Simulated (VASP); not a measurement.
Calculation: PBE GGA with D3 dispersion (Becke-Johnson damping), VASP's PBE PAW potentials (set 64) (plane waves; VASP).

Gaps are without spin-orbit coupling.

Problem. Order these relaxed crystals by band gap, smallest first: GaAs, F-43m (216); BeS, F-43m (216); KF, Fm-3m (225); Si, Fd-3m (227).

Solution. GaAs, F-43m (216) (0.44 eV), Si, Fd-3m (227) (0.56 eV), BeS, F-43m (216) (3.06 eV), KF, Fm-3m (225) (6.16 eV)
